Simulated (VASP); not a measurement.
OSZICAR of a VASP run on BPO$_{4}$ (sg82):

File OSZICAR:
```
       N       E                     dE             d eps       ncg     rms          rms(c)
DAV:   1     0.154585550675E+03    0.15459E+03   -0.14102E+04 12632   0.497E+02
DAV:   2    -0.440190403913E+02   -0.19860E+03   -0.18962E+03 15004   0.171E+02
DAV:   3    -0.504164924265E+02   -0.63975E+01   -0.63289E+01 15064   0.254E+01
DAV:   4    -0.504485163785E+02   -0.32024E-01   -0.32020E-01 14640   0.189E+00
DAV:   5    -0.504487045330E+02   -0.18815E-03   -0.18815E-03 14588   0.132E-01    0.231E+01
DAV:   6    -0.457129601125E+02    0.47357E+01   -0.32096E+00 13664   0.102E+01    0.105E+01
DAV:   7    -0.457449728737E+02   -0.32013E-01   -0.66430E-01 14772   0.263E+00    0.397E+00
DAV:   8    -0.457455255562E+02   -0.55268E-03   -0.17089E-02 13988   0.666E-01    0.983E-01
DAV:   9    -0.457483375246E+02   -0.28120E-02   -0.45869E-03 14180   0.290E-01    0.205E-01
DAV:  10    -0.457488420475E+02   -0.50452E-03   -0.37808E-04 14280   0.697E-02    0.112E-01
DAV:  11    -0.457489187734E+02   -0.76726E-04   -0.36717E-05 14324   0.256E-02    0.218E-02
DAV:  12    -0.457489278905E+02   -0.91171E-05   -0.41892E-06 14456   0.830E-03    0.304E-03
DAV:  13    -0.457489287289E+02   -0.83836E-06   -0.67480E-07 14220   0.317E-03    0.272E-03
DAV:  14    -0.457489287864E+02   -0.57514E-07   -0.38827E-08 12904   0.876E-04
   1 F= -.45748929E+02 E0= -.45748929E+02  d E =-.388250E-13
 imaginary and real dielectric function
```

**Question.** Which electronic solver shows in the log?

**Answer.** It is blocked Davidson (ALGO = Normal, or the opening steps of other solvers). The INCAR had ALGO = Normal.

**Question.** Can the final energy be trusted as converged?

**Answer.** Self-consistency was reached. It stopped with EDIFF = 1E-7, NELM = 100 (PBE GGA, plane waves, VASP's PBE PAW potentials (set 64)).

The compound is BPO4 in the sg82 structure. It was relaxed first, which changed the volume by +5 %.
